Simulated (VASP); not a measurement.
A convergence study with VASP on Fe3Ge (space group Pm-3m): one setting is varied, all else stays as given below, so the limit is that of these other settings.

```
Fe3Ge
1.0
    3.66050     0.00000     0.00000
    0.00000     3.66050     0.00000
    0.00000     0.00000     3.66050
Fe Ge
3 1
Cartesian
  0.00000   1.83025   1.83025
  1.83025   0.00000   1.83025
  1.83025   1.83025   0.00000
  0.00000   0.00000   0.00000
```

Method: PBEsol GGA, VASP's PBE PAW potentials (set 64) (plane waves; VASP). The tightest run used: 550 eV cut-off, 17×17×17 Γ-centred mesh, tetrahedra with Blöchl corrections, potentials Fe Ge_d.

**Question.** The settings run are 3×3×3 mesh; 4×4×4 mesh; 5×5×5 mesh; 6×6×6 mesh; 7×7×7 mesh; 8×8×8 mesh; 9×9×9 mesh; 10×10×10 mesh; 11×11×11 mesh; 12×12×12 mesh; 13×13×13 mesh; 14×14×14 mesh; 15×15×15 mesh; 16×16×16 mesh; 17×17×17 mesh. From which on does the stress (every component) stay within 0.1 GPa of the tightest run?

**Answer.** From 11×11×11 mesh on: it is off by 0.07 there and by no more than 0.1 in any finer run, while 10×10×10 mesh is off by 0.13.
```json
[
 {"setting": "3×3×3 mesh", "E (eV/atom)": "-8.0223", "pressure (GPa)": "-12.97", "moment (μB)": "6.009", "irreducible k-points": "4", "difference judged (GPa)": "1.58"},
 {"setting": "4×4×4 mesh", "E (eV/atom)": "-8.0352", "pressure (GPa)": "-12.65", "moment (μB)": "6.129", "irreducible k-points": "10", "difference judged (GPa)": "1.26"},
 {"setting": "5×5×5 mesh", "E (eV/atom)": "-8.0360", "pressure (GPa)": "-11.83", "moment (μB)": "6.333", "irreducible k-points": "10", "difference judged (GPa)": "0.44"},
 {"setting": "6×6×6 mesh", "E (eV/atom)": "-8.0314", "pressure (GPa)": "-11.85", "moment (μB)": "6.310", "irreducible k-points": "20", "difference judged (GPa)": "0.46"},
 {"setting": "7×7×7 mesh", "E (eV/atom)": "-8.0300", "pressure (GPa)": "-11.79", "moment (μB)": "6.323", "irreducible k-points": "20", "difference judged (GPa)": "0.40"},
 {"setting": "8×8×8 mesh", "E (eV/atom)": "-8.0313", "pressure (GPa)": "-11.60", "moment (μB)": "6.369", "irreducible k-points": "35", "difference judged (GPa)": "0.22"},
 {"setting": "9×9×9 mesh", "E (eV/atom)": "-8.0304", "pressure (GPa)": "-11.54", "moment (μB)": "6.381", "irreducible k-points": "35", "difference judged (GPa)": "0.15"},
 {"setting": "10×10×10 mesh", "E (eV/atom)": "-8.0303", "pressure (GPa)": "-11.51", "moment (μB)": "6.388", "irreducible k-points": "56", "difference judged (GPa)": "0.13"},
 {"setting": "11×11×11 mesh", "E (eV/atom)": "-8.0307", "pressure (GPa)": "-11.46", "moment (μB)": "6.391", "irreducible k-points": "56", "difference judged (GPa)": "0.07"},
 {"setting": "12×12×12 mesh", "E (eV/atom)": "-8.0306", "pressure (GPa)": "-11.46", "moment (μB)": "6.403", "irreducible k-points": "84", "difference judged (GPa)": "0.07"},
 {"setting": "13×13×13 mesh", "E (eV/atom)": "-8.0305", "pressure (GPa)": "-11.46", "moment (μB)": "6.402", "irreducible k-points": "84", "difference judged (GPa)": "0.08"},
 {"setting": "14×14×14 mesh", "E (eV/atom)": "-8.0306", "pressure (GPa)": "-11.46", "moment (μB)": "6.403", "irreducible k-points": "120", "difference judged (GPa)": "0.07"},
 {"setting": "15×15×15 mesh", "E (eV/atom)": "-8.0306", "pressure (GPa)": "-11.40", "moment (μB)": "6.417", "irreducible k-points": "120", "difference judged (GPa)": "0.01"},
 {"setting": "16×16×16 mesh", "E (eV/atom)": "-8.0305", "pressure (GPa)": "-11.40", "moment (μB)": "6.415", "irreducible k-points": "165", "difference judged (GPa)": "0.02"},
 {"setting": "17×17×17 mesh", "E (eV/atom)": "-8.0306", "pressure (GPa)": "-11.39", "moment (μB)": "6.419", "irreducible k-points": "165", "difference judged (GPa)": "0.00"}
]
```

Left out are rungs that failed or repeat a setting and relaxations that didn't move; long series are thinned to 24 rows.

The structure comes from a computed database's Fe3Ge entry (Pm-3m); how it stands against other phases isn't given here. The cell was not relaxed at this level. The spin order is the one that the start imposed; others were not tried in this run.
